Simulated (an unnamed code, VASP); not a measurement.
# In3GaP4: VASP beside the unnamed code

Aim: how closely do two programs agree when they are given the same cell, functional and k mesh? The cell is generated by rule, not measured, and may not be a known phase. The cell is taken from a series of runs on this material, whose earlier steps may have relaxed, scaled, displaced or heated it; both programs get it as it stands.

Method: plane waves, with VASP 6.6.1 beside it; HSE06, in the unnamed code.

The structure was built from a prototype and need not be the compound's stable phase.

### 1. Starting point

Symmetry: Amm2, No. 38, orthorhombic system. The conventional cell has a = 4.040 Å, b = 8.091 Å, c = 11.457 Å, α = 90.00°, β = 90.00°, γ = 90.00°. Nearest to In lie 4 P at 2.49 to 2.54 Å. Nearest to In lie 4 P at 2.48 to 2.51 Å. Nearest to Ga lie 4 P at 2.37 to 2.41 Å. Nearest to P lie 1 Ga at 2.37 Å and 3 In at 2.51 Å. P has 4 In at 2.48 to 2.49 Å nearest. P has 2 Ga at 2.41 Å and 2 In at 2.54 Å nearest. It derives from GaP. Farther neighbours are not listed.

### 2. VASP: single point, HSE06

A single point takes one fixed geometry, so differences don't come from the geometry; what else differs is listed under the comparison.

Lines of VASP's logs that name or quote its potential files are left out.

The run reads the wave functions of an earlier VASP run, which isn't shown here.

Contents of INCAR:

```
SYSTEM = In3GaP4
PREC = Accurate
ENCUT = 400
EDIFF = 1E-06
NELM = 100
ISMEAR = 0
SIGMA = 0.01
LREAL = .FALSE.
ALGO = Normal
LHFCALC = .TRUE.
AEXX = 0.25
GGA = PE
HFSCREEN = 0.208
LASPH = .TRUE.
NBANDS = 89
PRECFOCK = Fast
LORBIT = 11
LWAVE = .FALSE.
LCHARG = .FALSE.
ISIF = 2
```

Contents of POSCAR:

```
In3GaP4
1.0
    0.0000000000      5.7213290320     -5.7213290320
    5.7283515580      5.7170704609     -0.0042585711
    5.7283515580      0.0042585711     -5.7170704609
In Ga P
6 2 8
Direct
    0.0008364401      0.0000788403      0.0000788403
    0.0009457035      0.4990542965      0.9990542965
    0.4990058793      0.0000788403      0.0000788403
    0.0008364401      0.5000788403      0.5000788403
    0.0009457035      0.9990542965      0.4990542965
    0.4990058793      0.5000788403      0.5000788403
    0.5000326115      0.4999673885      0.9999673885
    0.5000326115      0.9999673885      0.4999673885
    0.8585354847      0.3804661351      0.8804661351
    0.8750773538      0.8749226462      0.8749226462
    0.3850342821      0.8649657179      0.8649657179
    0.3805322451      0.3804661351      0.8804661351
    0.8585354847      0.8804661351      0.3804661351
    0.8750773538      0.3749226462      0.3749226462
    0.3850342821      0.3649657179      0.3649657179
    0.3805322451      0.8804661351      0.3804661351
```

Contents of KPOINTS:

```
Automatic mesh
0
Gamma
2 2 2
0 0 0
```

PAW data sets: In_d, Ga_d and P (PBE family, release 64).

Run with:

```sh
$ export OMP_NUM_THREADS=3
$ mpirun -np 1 vasp_std
```

Numbers of over 12 decimals in the logs are rounded to 6 here.

Output:

```text
[banner, memory and clock lines left out]
running    1 mpi-ranks, on    1 nodes
 distrk:  each k-point on    1 cores,    1 groups
 distr:  one band on    1 cores,    1 groups
 Offloading initialized ...    1 GPUs detected
 POSCAR found type information on POSCAR InGaP
 POSCAR found :  3 types and      16 ions
 LDA part: xc-table for (Slater+PW92), standard interpolation
 found WAVECAR, reading the header
 POSCAR, INCAR and KPOINTS ok, starting setup
 FFT: planning ... GRIDC
 FFT: planning ... GRID_SOFT
 FFT: planning ... GRID
 reading WAVECAR
 the WAVECAR file was read successfully
 initial charge from wavefunction
 entering main loop
       N       E                     dE             d eps       ncg     rms          rms(c)
DAV:   1    -0.801574529410E+02   -0.80157E+02   -0.36594E+00  1314   0.160E+01    0.940E+00
DAV:   2    -0.802066433315E+02   -0.49190E-01   -0.51593E-01  1024   0.412E+00    0.793E+00
DAV:   3    -0.802046252571E+02    0.20181E-02   -0.59515E-02  1244   0.138E+00    0.670E+00
DAV:   4    -0.802032981830E+02    0.13271E-02   -0.53541E-03  1156   0.407E-01    0.421E+00
DAV:   5    -0.802028335595E+02    0.46462E-03   -0.83392E-04  1172   0.137E-01    0.268E+00
DAV:   6    -0.802027087856E+02    0.12477E-03   -0.16326E-04  1124   0.591E-02    0.164E+00
DAV:   7    -0.802026658762E+02    0.42909E-04   -0.29164E-05  1132   0.275E-02    0.997E-01
DAV:   8    -0.802026507862E+02    0.15090E-04   -0.74606E-06   916   0.132E-02    0.600E-01
DAV:   9    -0.802026461190E+02    0.46672E-05   -0.28147E-06   788   0.775E-03    0.361E-01
DAV:  10    -0.802026448535E+02    0.12655E-05   -0.10434E-06   604   0.490E-03    0.217E-01
DAV:  11    -0.802026446631E+02    0.19042E-06   -0.58267E-07   580   0.479E-03
   1 F= -.80202645E+02 E0= -.80202645E+02  d E =-.580320E-59
```

From OUTCAR (step 2):

```text
ion  position               nearest neighbor table
   1  0.001  0.000  0.000-  10 2.49   9 2.51  13 2.51  11 2.54
   2  0.001  0.499  0.999-  10 2.48  14 2.48  12 2.51   9 2.51
   3  0.499  0.000  0.000-  10 2.49  12 2.51  16 2.51  11 2.54
   4  0.001  0.500  0.500-  14 2.49  13 2.51   9 2.51  15 2.54
   5  0.001  0.999  0.499-  10 2.48  14 2.48  13 2.51  16 2.51
   6  0.499  0.500  0.500-  14 2.49  16 2.51  12 2.51  15 2.54
   7  0.500  0.500  1.000-   9 2.37  12 2.37  11 2.41  15 2.41
   8  0.500  1.000  0.500-  13 2.37  16 2.37  15 2.41  11 2.41
   9  0.859  0.380  0.880-   7 2.37   2 2.51   4 2.51   1 2.51
  10  0.875  0.875  0.875-   2 2.48   5 2.48   3 2.49   1 2.49
  11  0.385  0.865  0.865-   7 2.41   8 2.41   1 2.54   3 2.54
  12  0.381  0.380  0.880-   7 2.37   2 2.51   3 2.51   6 2.51
  13  0.859  0.880  0.380-   8 2.37   5 2.51   1 2.51   4 2.51
  14  0.875  0.375  0.375-   2 2.48   5 2.48   4 2.49   6 2.49
  15  0.385  0.365  0.365-   7 2.41   8 2.41   4 2.54   6 2.54
  16  0.381  0.880  0.380-   8 2.37   5 2.51   6 2.51   3 2.51

  LATTYP: Found a body centered orthorhombic cell.
 ALAT       =     8.0791360538
 B/A-ratio  =     1.0014908844
 C/A-ratio  =     1.4180604262

 Subroutine GETGRP returns: Found  4 space group operations
 (whereof  2 operations were pure point group operations)

The static configuration has the point symmetry C_1h.
 The point group associated with its full space group is C_2v.

 Found      5 irreducible k-points:

   k-points           NKPTS =      5   k-points in BZ     NKDIM =      8   number of bands    NBANDS=     89

   dimension x,y,z NGX =    54 NGY =   54 NGZ =   54
   dimension x,y,z NGXF=   108 NGYF=  108 NGZF=  108

   ENCUT  =  400.0 eV  29.40 Ry    5.42 a.u.  13.19 13.20 13.20*2*pi/ulx,y,z

   NELECT =     144.0000    total number of electrons

 k-points in reciprocal lattice and weights: Automatic mesh
   0.00000000  0.00000000  0.00000000       0.125
   0.50000000  0.00000000  0.00000000       0.250
   0.00000000  0.50000000  0.00000000       0.250
   0.50000000  0.50000000  0.00000000       0.250
   0.00000000  0.50000000  0.50000000       0.125

  exchange ACFDT corr.  =         0.00000000  see jH, gK, PRB 81, 115126

 average (electrostatic) potential at core
       1 -89.3301       2 -89.2727       3 -89.3301       4 -89.3301       5 -89.2727
       6 -89.3301       7 -57.8843       8 -57.8843       9 -79.0522      10 -78.8620
      11 -79.2348      12 -79.0522      13 -79.0522      14 -78.8620      15 -79.2348
      16 -79.0522

 E-fermi :   5.0890

 k-point     1 :       0.0000    0.0000    0.0000
  band No.  band energies     occupation
    ...
     68       3.9614      2.00000
     69       3.9806      2.00000
     70       4.9068      2.00000
     71       4.9205      2.00000
     72       4.9754      2.00000
     73       6.5560      0.00000
     74       7.0853      0.00000
     75       7.0946      0.00000
     76       7.1819      0.00000
     77       7.2445      0.00000
    ...

 k-point     2 :       0.5000    0.0000    0.0000
  band No.  band energies     occupation
    ...
     68       3.0596      2.00000
     69       4.0874      2.00000
     70       4.1990      2.00000
     71       4.4356      2.00000
     72       4.4469      2.00000
     73       7.2220      0.00000
     74       7.9214      0.00000
     75       7.9351      0.00000
     76       7.9873      0.00000
     77       8.0886      0.00000
    ...

 k-point     3 :       0.0000    0.5000    0.0000
  band No.  band energies     occupation
    ...
     68       3.0250      2.00000
     69       4.2951      2.00000
     70       4.2951      2.00000
     71       4.2993      2.00000
     72       4.2993      2.00000
     73       7.5143      0.00000
     74       7.5143      0.00000
     75       8.1452      0.00000
     76       8.1452      0.00000
     77       8.1865      0.00000
    ...

  Total        7.3546946      7.3725420      7.3725420      0.0000000     -0.0076275     -0.0000000
  in kB       31.4679692     31.5443315     31.5443315      0.0000000     -0.0326351     -0.0000000
  external PRESSURE =      31.5188774 kB  Pullay stress =       0.0000000 kB

  energy-cutoff  :      400.00
  volume of cell :      374.46
      direct lattice vectors                 reciprocal lattice vectors
     0.000000000  5.721329032 -5.721329032    -0.087285146  0.087392282 -0.087392282
     5.728351558  5.717070461 -0.004258571     0.087285146  0.087522574  0.087522574
     5.728351558  0.004258571 -5.717070461     0.087285146 -0.087522574 -0.087522574

 POSITION                                       TOTAL-FORCE (eV/Angst)
 -----------------------------------------------------------------------------------
      0.00090      0.00524     -0.00524        -0.001528     -0.000946      0.000946
      8.58169      2.86279     -5.71920         0.003309     -0.000000      0.000000
      0.00090      2.85543     -2.85543        -0.001528      0.000946     -0.000946
      5.72925      2.86590     -2.86590        -0.001528     -0.000946      0.000946
      8.58169      5.71920     -2.86279         0.003309     -0.000000      0.000000
      5.72925      5.71609     -5.71609        -0.001528      0.000946     -0.000946
      8.59215      5.72346     -8.57986         0.000238     -0.000000      0.000000
      8.59215      8.57986     -5.72346         0.000238     -0.000000      0.000000
      7.22306      7.09087     -9.94727         0.003029      0.003366     -0.003366
     10.02373     10.01233    -10.01233        -0.006459      0.000000     -0.000000
      9.90966      7.15166     -7.15166        -0.000090      0.000000      0.000000
      7.22306      4.35605     -7.21246         0.003029     -0.003366      0.003366
      7.22306      9.94727     -7.09087         0.003029      0.003366     -0.003366
      4.29538      7.15166     -7.15166        -0.006459      0.000000     -0.000000
      4.18130      4.29100     -4.29100        -0.000090      0.000000     -0.000000
      7.22306      7.21246     -4.35605         0.003029     -0.003366      0.003366
 -----------------------------------------------------------------------------------
    total drift:                               -0.000809     -0.000081      0.000065

  FREE ENERGIE OF THE ION-ELECTRON SYSTEM (eV)
  ---------------------------------------------------
  free  energy   TOTEN  =       -80.2026446631 eV

  energy  without entropy=      -80.2026446631  energy(sigma->0) =      -80.20264466

 total charge
# of ion       s       p       d       tot
------------------------------------------
    1        0.837   0.832   9.922  11.591
    2        0.840   0.853   9.926  11.619
    3        0.837   0.832   9.922  11.591
    4        0.837   0.832   9.922  11.591
    5        0.840   0.853   9.926  11.619
    6        0.837   0.832   9.922  11.591
    7        0.808   0.795  10.027  11.629
    8        0.808   0.795  10.027  11.629
    9        1.009   1.554   0.000   2.563
   10        1.010   1.577   0.000   2.587
   11        1.009   1.527   0.000   2.536
   12        1.009   1.554   0.000   2.563
   13        1.009   1.554   0.000   2.563
   14        1.010   1.577   0.000   2.587
   15        1.009   1.527   0.000   2.536
   16        1.009   1.554   0.000   2.563
--------------------------------------------------
tot         14.723  19.044  79.593 113.360

[... 2 further parts left out ...]
```

The run ends at a pressure of 3.15 GPa, with forces up to 0.0065 eV/Å.

(Continued in part 2 of 2.)

[Lines on the potential files, build, host, timing and source positions are cut from VASP's logs without a mark.]

[Logs are printed without paths, hosts, clocks, repeated set-up lines and the standing remarks that a program may print on its own settings, such as how far it seeks lower states.]

[Hosts, paths, dates, database ids (printed as entryN), source tags and the programs' standing remarks are cut or masked in the printed files.]

[VASP runs that did not converge can be left out without a line of their own.]
